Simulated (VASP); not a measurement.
Computed with PBE GGA, VASP's PBE PAW potentials (set 64) (plane waves; VASP).

VASP ran on this input.

### KPOINTS
```
Automatic mesh
0
G
 5 6 1
```

File POSCAR:
```
Nb16HO
1
    6.6172211722     0.0000000000     0.0000000000
    3.3086105861     4.6790822083     0.0000000000
    0.0000000000     0.0000000000    21.0551525704
Nb O H
16 1 1
Direct
  0.7500000000   0.5000000000   0.3346366676
  0.2500000000   0.5000000000   0.3346366676
  0.7500000000   0.0000000000   0.3346994531
  0.2500000000   0.0000000000   0.3346863318
  0.9997709298   0.0000000000   0.4430519154
  0.5002290702   0.0000000000   0.4430519154
  0.9999950287   0.5000099426   0.4431660558
  0.5000049713   0.4999900574   0.4431660558
  0.7500000000   0.5000000000   0.5572487286
  0.2500000000   0.5000000000   0.5572487286
  0.7500000000   0.0000000000   0.5548804672
  0.2500000000   0.0000000000   0.5572480368
  0.9979244660   0.0000000000   0.6693744307
  0.5020755340   0.0000000000   0.6693744307
  0.9977489141   0.5045021718   0.6656681751
  0.5022510859   0.4954978282   0.6656681751
  0.2500000000   0.0000000000   0.7429016450
  0.2500000000   0.0000000000   0.7935861198
```

INCAR:
```
! general
SYSTEM =Nb16HO
PREC   =Normal
ENCUT  =400
LREAL  =F   ! projection in real space or not
LASPH  =T   ! aspherical one-centre terms

! electronic loop
EDIFF  =1E-6   ! SCF stop (eV)
NELM   =100   ! most electronic steps
NELMIN =4
ALGO   =Normal
LMAXMIX=4

! smearing
ISMEAR =1   ! Methfessel-Paxton
SIGMA  =0.1   ! width (eV)

! functional
GGA    =PE   ! PBE

! output
LWAVE  =F
LCHARG =F
LORBIT =11   ! lm-projected
LVHAR  =T

! other
LDIPOL =T
IDIPOL =3
DIPOL  =0.5 0.5 0.5
```

POTCAR, in this order: Nb_sv O H (PBE.64 set). Program: vasp_std. Read from the step before: WAVECAR.

The run wrote:

**OSZICAR**
```
       N       E                     dE             d eps       ncg     rms          rms(c)
DAV:   1    -0.167563027737E+03   -0.16756E+03   -0.39476E-02  7648   0.560E-01    0.411E-01
DAV:   2    -0.168857336996E+03   -0.12943E+01   -0.48763E+00  7864   0.710E+00    0.476E+00
DAV:   3    -0.167540247256E+03    0.13171E+01   -0.35592E+00  7504   0.520E+00    0.219E-01
DAV:   4    -0.167553027112E+03   -0.12780E-01   -0.12253E-01  5960   0.590E-01    0.104E-01
DAV:   5    -0.167553242600E+03   -0.21549E-03   -0.66582E-03  6128   0.254E-01    0.391E-02
DAV:   6    -0.167553284603E+03   -0.42004E-04   -0.68429E-04  7408   0.734E-02    0.364E-02
DAV:   7    -0.167553277258E+03    0.73447E-05   -0.75317E-05  6280   0.291E-02    0.299E-02
DAV:   8    -0.167553268211E+03    0.90471E-05   -0.20748E-05  5816   0.211E-02    0.211E-02
DAV:   9    -0.167553264127E+03    0.40839E-05   -0.11495E-05  5272   0.145E-02    0.127E-02
DAV:  10    -0.167553262959E+03    0.11688E-05   -0.69438E-06  4416   0.110E-02    0.634E-03
DAV:  11    -0.167553262908E+03    0.50997E-07   -0.18911E-06  2976   0.710E-03
   1 F= -.16755326E+03 E0= -.16755423E+03  d E =0.288887E-02
```

OUTCAR:
```
------------------------ aborting loop because EDIFF is reached ----------------------------------------
  FORCE on cell =-STRESS in cart. coord.  units (eV):
  Direction    XX          YY          ZZ          XY          YZ          ZX
  --------------------------------------------------------------------------------------
  Total      -15.5315329    -19.4531494    -14.8952916      0.0000000      0.0000000      0.0000000
  in kB      -38.1707054    -47.8085735    -36.6070618      0.0000000      0.0000000      0.0000000
  external PRESSURE =     -40.8621135 kB  Pullay stress =       0.0000000 kB
  volume of cell :      651.92
      direct lattice vectors                 reciprocal lattice vectors
     6.617221172  0.000000000  0.000000000     0.151120837 -0.106858563  0.000000000
     3.308610586  4.679082208  0.000000000     0.000000000  0.213717126  0.000000000
     0.000000000  0.000000000 21.055152570     0.000000000  0.000000000  0.047494313
 POSITION                                       TOTAL-FORCE (eV/Angst)
 -----------------------------------------------------------------------------------
      6.61722      2.33954      7.04583         0.000000      0.000000      0.210585
      3.30861      2.33954      7.04583         0.000000      0.000000      0.210585
      4.96292      0.00000      7.04715        -0.000000      0.000000      0.228084
      1.65431      0.00000      7.04687        -0.000000      0.000000      0.295152
      6.61571      0.00000      9.32853         0.029060      0.000000     -0.131512
      3.31013      0.00000      9.32853        -0.029060      0.000000     -0.131512
      8.27153      2.33959      9.33093        -0.000000      0.008194     -0.001148
      4.96292      2.33949      9.33093         0.000000     -0.008194     -0.001148
      6.61722      2.33954     11.73296         0.000000      0.000000      0.120911
      3.30861      2.33954     11.73296        -0.000000      0.000000      0.120911
      4.96292      0.00000     11.68309         0.000000      0.000000      0.125470
      1.65431      0.00000     11.73294         0.000000      0.000000      0.317550
      6.60349      0.00000     14.09378        -0.282165      0.000000      0.184292
      3.32234      0.00000     14.09378         0.282165      0.000000      0.184292
      8.27153      2.36061     14.01574         0.000000      0.219224     -0.116226
      4.96292      2.31848     14.01574         0.000000     -0.219224     -0.116226
      1.65431      0.00000     15.64191        -0.000000      0.000000      1.836025
      1.65431      0.00000     16.70908         0.000000      0.000000     -3.336086
 -----------------------------------------------------------------------------------
    total drift:                               -0.000166     -0.000225     -0.000534
  FREE ENERGIE OF THE ION-ELECTRON SYSTEM (eV)
  ---------------------------------------------------
  free  energy   TOTEN  =      -167.5532629076 eV

  energy  without entropy=     -167.5561517729  energy(sigma->0) =     -167.55422586

 total charge

# of ion       s       p       d       tot
------------------------------------------
    1        2.217   5.950   2.542  10.709
    2        2.217   5.950   2.542  10.709
    3        2.217   5.950   2.544  10.711
    4        2.216   5.950   2.545  10.710
    5        2.219   6.003   2.494  10.716
    6        2.219   6.003   2.494  10.716
    7        2.218   6.005   2.483  10.705
    8        2.218   6.005   2.483  10.705
    9        2.215   6.004   2.484  10.703
   10        2.215   6.004   2.484  10.703
   11        2.215   6.007   2.458  10.680
   12        2.214   6.006   2.453  10.674
   13        2.201   5.970   2.478  10.649
   14        2.201   5.970   2.478  10.649
   15        2.210   5.955   2.538  10.702
   16        2.210   5.955   2.538  10.702
   17        1.572   3.467   0.000   5.039
   18        0.518   0.067   0.000   0.585
--------------------------------------------------
tot         37.511  99.220  40.036 176.767
```
(Selected blocks of OUTCAR.)

OUTCAR:
```
 val. band max:        3.0624410753   @ k =  -0.2000   0.1667   0.0000

 cond. band min:       3.0670975689   @ k =  -0.4000   0.1667   0.0000


 Fermi energy:         3.0648761493

 k-point     1 :       0.0000    0.0000    0.0000
  band No.  band energies     occupation
      1     -51.6998      2.00000
      2     -51.6293      2.00000
      3     -51.5514      2.00000
      4     -51.4481      2.00000
      5     -51.4303      2.00000
      6     -51.4161      2.00000
      7     -51.4128      2.00000
      8     -51.3400      2.00000
      9     -51.2964      2.00000
     10     -51.2081      2.00000
     11     -51.1575      2.00000
     12     -51.1506      2.00000
     13     -51.1213      2.00000
     14     -51.1072      2.00000
     15     -51.0747      2.00000
     16     -51.0077      2.00000
     17     -28.2526      2.00000
     18     -28.1825      2.00000
     19     -28.1595      2.00000
     20     -28.1049      2.00000
     21     -28.0998      2.00000
     22     -28.0975      2.00000
     23     -28.0628      2.00000
     24     -27.9750      2.00000
     25     -27.9584      2.00000
     26     -27.9529      2.00000
     27     -27.9407      2.00000
     28     -27.9048      2.00000
     29     -27.8379      2.00000
     30     -27.7888      2.00000
     31     -27.7212      2.00000
     32     -27.6766      2.00000
     33     -27.6694      2.00000
     34     -27.6192      2.00000
     35     -27.6019      2.00000
     36     -27.4673      2.00000
     37     -27.4487      2.00000
     38     -27.4434      2.00000
     39     -27.3825      2.00000
     40     -27.3713      2.00000
     41     -27.2830      2.00000
     42     -27.2783      2.00000
     43     -27.2506      2.00000
     44     -27.2294      2.00000
     45     -27.2184      2.00000
     46     -27.2031      2.00000
     47     -27.1931      2.00000
     48     -27.1777      2.00000
     49     -27.1363      2.00000
     50     -27.0392      2.00000
     51     -27.0238      2.00000
...
```

This is a single-point run with the atoms held fixed, and the geometry is not relaxed: the force on H is 3.34 eV/Å.  At this cut-off the stress carries a Pulay error, which pulls relaxed volumes low.

The cell is a thin slab with vacuum, built from Nb (bcc): (110) face, OH adsorbed.
